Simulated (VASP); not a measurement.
Given:

```
Ta
1.0
   -1.64192     1.64192     1.64192
    1.64192    -1.64192     1.64192
    1.64192     1.64192    -1.64192
Ta
1
Direct
  0.00000   0.00000   0.00000
```

The numbers are results of PBEsol GGA, VASP's PBE PAW potentials (set 64) (plane waves; VASP 6.6.1), not measurements. Numerical set-up: 480 eV cut-off, 18×18×18 Γ-centred mesh, first-order Methfessel-Paxton smearing of 0.10 eV, potentials Ta_pv.

Stress in GPa, positive for a compressed cell; the cube axes lie along x, y and z, and the ions stay on their sites.

```
strain                        σxx    σyy    σzz
--------------------------  -----  -----  -----
none                        -0.50  -0.50  -0.50
εxx = +0.5 %, εyy = +0.5 %  -2.67  -2.67  -2.17
εxx = -0.5 %, εyy = -0.5 %   1.75   1.75   1.28
εxx = +1.0 %, εyy = +1.0 %  -4.79  -4.79  -3.72
εxx = -1.0 %, εyy = -1.0 %   4.17   4.17   3.09
εxx = +1.5 %, εyy = +1.5 %  -6.80  -6.80  -5.25
εxx = -1.5 %, εyy = -1.5 %   6.79   6.79   4.90
εxx = +2.0 %, εyy = +2.0 %  -8.68  -8.68  -6.78
εxx = -2.0 %, εyy = -2.0 %   9.58   9.58   6.73
```

Task: Fit C11 and C12 to these rows, and predict the stress for εxx = +3.0 %, εyy = +3.0 %.

Result: Least squares on Δσ_i = −C11 ε_i − C12 (ε_j + ε_k) over all components shown gives C11 = 285 GPa and C12 = 169 GPa, and so σxx, σyy, σzz = -14.12, -14.12, -10.66 GPa. The run gave -12.15, -12.15, -9.71 GPa; the difference holds the non-linear terms and numerical noise.

Left out are shears, moved atoms, failed runs and, from the fit, strains over 2.5 %.

The compound is Ta in the bcc structure.
